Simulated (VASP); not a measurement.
## SrZrO₃ in VASP 6.6.1, single-point calculation

INCAR

```
PREC = Accurate
EDIFF = 1E-7
NBANDS = 28
LREAL = .FALSE.
ISIF = 2
ENCUT = 520
ISMEAR = 2
IBRION = -1
LASPH = .TRUE.
LWAVE = .FALSE.
GGA = PE
NSW = 0
NELM = 64
LCHARG = .FALSE.
SIGMA = 0.8
```

KPOINTS

```
KPOINTS created by Atomic Simulation Environment
0
Gamma
6 6 6
0 0 0
```

POSCAR

```
Sr Zr O
 1.0000000000000000
     4.2720976226999996    0.0000000000000000    0.0000000000000000
     0.0000000000000000    4.2720976226999996    0.0000000000000000
     0.0000000000000000    0.0000000000000000    4.0953406196000000
 Sr  Zr  O
   1   1   3
Cartesian
  0.0000000000000000  0.0000000000000000  0.0000000000000000
  2.1360488113499998  2.1360488113499998  2.0476703097999995
  2.1360488113499998  2.1360488113499998  0.0000000000000000
  2.1360488113499998  0.0000000000000000  2.0476703097999995
  0.0000000000000000  2.1360488113499998  2.0476703097999995
```

The recommended PBE PAW datasets give the neutral cell 40 valence electrons.

Command

```
mpirun -np 1 vasp_std
```

OSZICAR

```
N       E                     dE             d eps       ncg     rms          rms(c)
DAV:   1     0.301221351612E+03    0.30122E+03   -0.22285E+04  2240   0.142E+03
DAV:   2    -0.283222577112E+02   -0.32954E+03   -0.31954E+03  2780   0.355E+02
DAV:   3    -0.482114193622E+02   -0.19889E+02   -0.19797E+02  3500   0.800E+01
DAV:   4    -0.487564023955E+02   -0.54498E+00   -0.54461E+00  3260   0.108E+01
DAV:   5    -0.487643646865E+02   -0.79623E-02   -0.79614E-02  3176   0.114E+00    0.288E+01
DAV:   6    -0.413412561983E+02    0.74231E+01   -0.39310E+01  2796   0.360E+01    0.141E+01
DAV:   7    -0.412494949928E+02    0.91761E-01   -0.27161E+00  3060   0.901E+00    0.966E+00
DAV:   8    -0.412305303658E+02    0.18965E-01   -0.36405E-01  2688   0.450E+00    0.877E-01
DAV:   9    -0.412234966029E+02    0.70338E-02   -0.69270E-02  3212   0.156E+00    0.578E-01
DAV:  10    -0.412239419304E+02   -0.44533E-03   -0.89544E-03  3092   0.654E-01    0.386E-01
DAV:  11    -0.412244820415E+02   -0.54011E-03   -0.18628E-03  3392   0.319E-01    0.757E-02
DAV:  12    -0.412245101881E+02   -0.28147E-04   -0.20405E-04  2848   0.108E-01    0.373E-02
DAV:  13    -0.412245408814E+02   -0.30693E-04   -0.62717E-05  2924   0.512E-02    0.118E-02
DAV:  14    -0.412245407933E+02    0.88125E-07   -0.40072E-06  3164   0.151E-02    0.111E-02
DAV:  15    -0.412245406442E+02    0.14906E-06   -0.13578E-06  3360   0.803E-03    0.168E-03
DAV:  16    -0.412245405941E+02    0.50167E-07   -0.21715E-07  2244   0.335E-03
   1 F= -.41224541E+02 E0= -.41253278E+02  d E =0.114951E+00
```

Standard output (part)

```
POSCAR found type information on POSCAR SrZrO
 POSCAR found :  3 types and       5 ions
 LDA part: xc-table for (Slater+PW92), standard interpolation
 POSCAR, INCAR and KPOINTS ok, starting setup
 WAVECAR not read
 entering main loop
```

From OUTCAR

```
k-points           NKPTS =     40   k-points in BZ     NKDIM =     40   number of bands    NBANDS=     28

   NELECT =      40.0000    total number of electrons

   dimension x,y,z NGX =    32 NGY =   32 NGZ =   30
   dimension x,y,z NGXF=    64 NGYF=   64 NGZF=   60

  energy-cutoff  :      520.00
  volume of cell :       74.74
      direct lattice vectors                 reciprocal lattice vectors
     4.272097623  0.000000000  0.000000000     0.234077048  0.000000000  0.000000000
     0.000000000  4.272097623  0.000000000     0.000000000  0.234077048  0.000000000
     0.000000000  0.000000000  4.095340620     0.000000000  0.000000000  0.244179933

 k-points in reciprocal lattice and weights: KPOINTS created by Atomic Simulation Env
   0.00000000  0.00000000  0.00000000       0.005
   0.16666667  0.00000000  0.00000000       0.019
   0.33333333  0.00000000  0.00000000       0.019
   0.50000000  0.00000000  0.00000000       0.009
   0.16666667  0.16666667  0.00000000       0.019
   0.33333333  0.16666667  0.00000000       0.037
   0.50000000  0.16666667  0.00000000       0.019
   0.33333333  0.33333333  0.00000000       0.019
   ...

 E-fermi :   3.5251

 k-point     1 :       0.0000    0.0000    0.0000
  band No.  band energies     occupation
      1     -43.6991      2.00000
      2     -30.2267      2.00000
      3     -21.8841      2.00000
      4     -21.8148      2.00000
      5     -21.8148      2.00000
      6     -13.1290      2.00000
      7     -12.6956      2.00000
      8     -12.5357      2.00000
      9     -12.1715      2.00000
     10     -12.1715      2.00000
     11     -12.1403      2.00000
     12       1.5314      1.99575
     13       1.5314      1.99575
     14       1.8141      1.99083
     15       2.4495      2.04804
     16       2.4495      2.04804
     17       2.6000      2.08327
     18       3.0719      1.94560
     19       3.0719      1.94560
     20       3.1416      1.85367
     21       6.5829      0.00001
     22       6.7475      0.00000
     23       6.7475      0.00000
     24       7.6740      0.00000
     25       8.2168      0.00000
     26       8.4785      0.00000
     27      10.4498      0.00000
     28      10.9938      0.00000

 k-point     2 :       0.1667    0.0000    0.0000
  band No.  band energies     occupation
      1     -43.6985      2.00000
      2     -30.2255      2.00000
      3     -21.8829      2.00000
      4     -21.8645      2.00000
      5     -21.8135      2.00000
      6     -13.2073      2.00000
      7     -12.6822      2.00000
      8     -12.4296      2.00000
      9     -12.1692      2.00000
     10     -12.1376      2.00000
     11     -11.9965      2.00000
     12       1.2455      1.99884
     13       1.5001      1.99623
     14       1.7723      1.99144
     15       2.2326      2.00748
     16       2.2749      2.01345
     17       2.3806      2.03270
     18       2.3838      2.03337
     19       3.0027      2.01391
     20       3.0830      1.93255
     21       6.8268      0.00000
     22       7.1216      0.00000
     23       7.2669      0.00000
     24       8.2031      0.00000
     25       8.5656      0.00000
     26       8.8044      0.00000
     27      10.7597      0.00000
     28      11.1041      0.00000

 ...

  Total       -3.1558817     -3.1558817      1.4753971      0.0000000      0.0000000      0.0000000
  in kB      -67.6486175    -67.6486175     31.6262103      0.0000000      0.0000000      0.0000000
  external PRESSURE =     -34.5570082 kB  Pullay stress =       0.0000000 kB

 POSITION                                       TOTAL-FORCE (eV/Angst)
 -----------------------------------------------------------------------------------
      0.00000      0.00000      0.00000         0.000000      0.000000      0.000000
      2.13605      2.13605      2.04767         0.000000      0.000000      0.000000
      2.13605      2.13605      0.00000         0.000000      0.000000      0.000000
      2.13605      0.00000      2.04767         0.000000      0.000000      0.000000
      0.00000      2.13605      2.04767         0.000000      0.000000      0.000000
 -----------------------------------------------------------------------------------
    total drift:                                0.000000     -0.000000     -0.000000

  FREE ENERGIE OF THE ION-ELECTRON SYSTEM (eV)
  ---------------------------------------------------
  free  energy   TOTEN  =       -41.2245405941 eV

  energy  without entropy=      -41.3394911937  energy(sigma->0) =      -41.25327824
```

It converged. Results: gap between bands v and c on the k mesh 3.15 eV; least direct gap on the k mesh 3.44 eV; pressure -3.5 GPa. Band v is the last that the valence electrons fill when counted band by band, and c is the next.

One setting is odd (smearing far too wide), but here it hardly changes the result.

On sound settings PBE gives a gap of 3.13 eV on its mesh and a pressure of -3.4 GPa for the intended cell. This run's energy (σ→0) differs from it by 2 meV an atom.

The run took about 50 s on one core of a shared host (Intel Xeon Platinum 8488C) and held 0.24 GiB at most.
